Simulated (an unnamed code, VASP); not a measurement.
# Hf8F (F/Hf(0001)) in two plane-wave programs, part 3 of 3

Wanted: the spread between two codes on one cell, functional and k mesh. Of the first pair: The structure shown is the start of the unnamed-code relaxation below; VASP solves that cell, so the two are compared at the walk's first step.

VASP 6.6.1 and the unnamed code.

So far. Step 4 (Comparison): The forces differ by 24 meV/Å r.m.s., which is 5.1 % of the r.m.s. force of 0.469 eV/Å (both taken over all components). Where the cell holds vacuum, a pressure given here is an average over it and none of the material. Step 5 (unnamed code: relaxation, PBE): This is the run of step 2 again, met here at its other cell.

## Step 6: VASP: single point, PBE, relaxed atoms in a fixed cell, pair 2

Level of this step: PBE; plane waves and PAW (Hf_pv, F) (VASP).

The same cell, functional, mesh and smearing now go to VASP, with its own data sets.

INCAR

```
SYSTEM = Hf8F
PREC = Accurate
ENCUT = 520
EDIFF = 1E-06
NELM = 120
ISMEAR = -1
SIGMA = 0.1
LREAL = .FALSE.
ALGO = Normal
GGA = PE
NBANDS = 107
LASPH = .TRUE.
LORBIT = 11
LWAVE = .FALSE.
LCHARG = .FALSE.
ISIF = 2
LDIPOL = .TRUE.
IDIPOL = 3
DIPOL = 0.5 0.5 0.495
LVHAR = .TRUE.
GGA_COMPAT = .FALSE.
NELMDL = -8
KPAR = 4
```

POSCAR

```
Hf8F
1.0
    6.4000000000      0.0000000000      0.0000000000
    3.2000000000      5.5425625842      0.0000000000
    0.0000000000      0.0000000000     27.0657541454
Hf F
16 2
Direct
    0.3333333334      0.3333333333      0.3325235259
    0.0000000000      0.0000000000      0.4260439202
    0.3352299524      0.3295400951      0.5247860536
    0.0053488275      0.9893023449      0.6133442201
    0.3333333334      0.8333333333      0.3325235259
    0.0000000000      0.5000000000      0.4260439202
    0.3304426478      0.8391147045      0.5228481193
    0.9952702366      0.5094595267      0.6112750512
    0.8333333334      0.3333333333      0.3325235259
    0.5000000000      0.0000000000      0.4260439202
    0.8352299524      0.3295400951      0.5247860536
    0.5053488276      0.9893023449      0.6133442201
    0.8333333334      0.8333333333      0.3325235259
    0.5000000000      0.5000000000      0.4260439202
    0.8304426478      0.8391147045      0.5228481193
    0.4952702366      0.5094595267      0.6112750512
    0.1568388792      0.1863222416      0.6593642418
    0.6568388792      0.1863222416      0.6593642418
```

KPOINTS

```
Automatic mesh
0
Gamma
6 6 1
0 0 0
```

Potentials, in the order of the species: Hf_pv and F (PBE family, release 64).

Launch:

```console
$ mpirun -np 4 vasp_std
```

Log:

```text
[banner, memory and clock lines left out]
running    4 mpi-ranks, on    1 nodes
[...]
[... a notice as in an earlier step ...]

 LDA part: xc-table for (Slater+PW92), standard interpolation
 POSCAR, INCAR and KPOINTS ok, starting setup
[...]
entering main loop
       N       E                     dE             d eps       ncg     rms          rms(c)
DAV:   1     0.904906296687E+03    0.90491E+03   -0.93903E+04  3606   0.137E+03
DAV:   2    -0.902896986232E+02   -0.99520E+03   -0.96694E+03  3320   0.336E+02
DAV:   3    -0.173504451725E+03   -0.83215E+02   -0.79952E+02  3284   0.693E+01
DAV:   4    -0.178760477305E+03   -0.52560E+01   -0.51052E+01  3860   0.153E+01
[...]
DAV:  51    -0.165665731709E+03   -0.47318E-05   -0.63210E-07  1868   0.203E-03    0.232E-02
DAV:  52    -0.165665733933E+03   -0.22241E-05   -0.86091E-07  1708   0.190E-03    0.141E-02
DAV:  53    -0.165665734425E+03   -0.49252E-06   -0.29656E-07  1636   0.134E-03
   1 F= -.16566573E+03 E0= -.16532330E+03  d E =-.684876E+00
```

Hardware: 4 MPI ranks of Intel Xeon Platinum 8488C (Sapphire Rapids), shared host.

Parts of OUTCAR (step 6):

```text
  Total       -5.8691331     -4.1687280     -8.1474419      0.0000000      0.0237718      0.0000000
  in kB       -9.7943095     -6.9567024    -13.5963126      0.0000000      0.0396700      0.0000000
  external PRESSURE =     -10.1157748 kB  Pullay stress =       0.0000000 kB

 POSITION                                       TOTAL-FORCE (eV/Angst)
 -----------------------------------------------------------------------------------
      3.20000      1.84752      9.00000         0.000000      0.024776      0.724910
      0.00000      0.00000     11.53120         0.000000      0.002064     -0.680025
      3.20000      1.82650     14.20373         0.000000     -0.005402      0.022942
      3.20000      5.48327     16.60062         0.000000      0.041828      0.013199
      4.80000      4.61880      9.00000         0.000000     -0.019505      0.662776
      1.60000      2.77128     11.53120         0.000000     -0.012987     -0.669810
      4.80000      4.65085     14.15128         0.000000      0.013229      0.034009
      8.00000      2.82371     16.54462        -0.000000     -0.055313      0.019285
      6.40000      1.84752      9.00000         0.000000      0.024776      0.724910
      3.20000      0.00000     11.53120         0.000000      0.002064     -0.680025
      6.40000      1.82650     14.20373         0.000000     -0.005402      0.022942
      6.40000      5.48327     16.60062         0.000000      0.041828      0.013199
      8.00000      4.61880      9.00000         0.000000     -0.019505      0.662776
      4.80000      2.77128     11.53120         0.000000     -0.012987     -0.669810
[...]
-----------------------------------------------------------------------------------
    total drift:                               -0.000002      0.000653      0.003123

  FREE ENERGIE OF THE ION-ELECTRON SYSTEM (eV)
  ---------------------------------------------------
  free  energy   TOTEN  =      -165.6657344252 eV

  energy  without entropy=     -164.9808580609  energy(sigma->0) =     -165.32329624

[... 2 parts as in an earlier step ...]

[... 1 further part left out ...]
[key lines of the parts left out:]
E-fermi :  -0.5104
```

## Step 7: Comparison

What differs besides the data sets and the points named for the pairs above, as far as they apply: the data sets hold 430 valence electrons in the unnamed code (on its default PAW (the set named soft_2) files) and 174 in VASP. Total energies have different zeros and are not compared.

Compared:

```csv
quantity,unnamed code,VASP,difference
"work function, lower of the two faces (eV)",3.86,3.87,-0.01
"work function, higher of the two faces (eV)",4.37,4.38,0.00
```

Forces on 10 of the 18 atoms, those with the largest forces and the largest differences (eV/Å; atoms numbered as in POSCAR):

```csv
atom,"unnamed code x, y, z","VASP x, y, z"
Hf1,"0.000, 0.024, 0.687","0.000, 0.025, 0.725"
Hf2,"0.000, 0.003, -0.663","0.000, 0.002, -0.680"
Hf4,"0.000, -0.004, -0.010","0.000, 0.042, 0.013"
Hf6,"0.000, -0.014, -0.649","0.000, -0.013, -0.670"
Hf9,"0.000, 0.024, 0.687","0.000, 0.025, 0.725"
Hf10,"0.000, 0.003, -0.663","0.000, 0.002, -0.680"
Hf13,"0.000, -0.019, 0.626","0.000, -0.020, 0.663"
Hf14,"0.000, -0.014, -0.649","0.000, -0.013, -0.670"
F17,"0.000, 0.007, 0.000","0.000, 0.011, -0.127"
F18,"0.000, 0.007, 0.000","0.000, 0.011, -0.127"
```

The forces differ by 32 meV/Å r.m.s., which is 11.9 % of the r.m.s. force of 0.265 eV/Å (both taken over all components). Where the cell holds vacuum, a pressure given here is an average over it and none of the material.

## Step 8: Summary of results

```yaml
r_m_s_force_difference_single_point_pbe_start_cell_pair_1: 5.1 % of the r.m.s. force
r_m_s_force_difference_single_point_pbe_relaxed_atoms_in_a_fixed_cell_pair_2: 12 % of the r.m.s. force
```

**Reading.** The r.m.s. force difference is 12 % of the r.m.s. force (single point, PBE, relaxed atoms in a fixed cell, pair 2), beyond the 3 % picked in this series as the mark of a large difference. The data sets hold unlike numbers of valence electrons (430 in the unnamed code and 174 in VASP), so part of the differences may come from the potentials. What causes the difference of the single point, PBE, start cell, pair 1 pair stays open here. What causes the difference of the single point, PBE, relaxed atoms in a fixed cell, pair 2 pair stays open here. How closely two codes agree says nothing of how well the functional describes the real material.

[Lines on the potential files, build, host, timing and source positions are cut from VASP's logs without a mark.]

[Logs are printed without paths, hosts, clocks, repeated set-up lines and the standing remarks that a program may print on its own settings, such as how far it seeks lower states.]

[Hosts, paths, dates, database ids (printed as entryN), source tags and the programs' standing remarks are cut or masked in the printed files.]

[VASP runs that did not converge can be left out without a line of their own.]
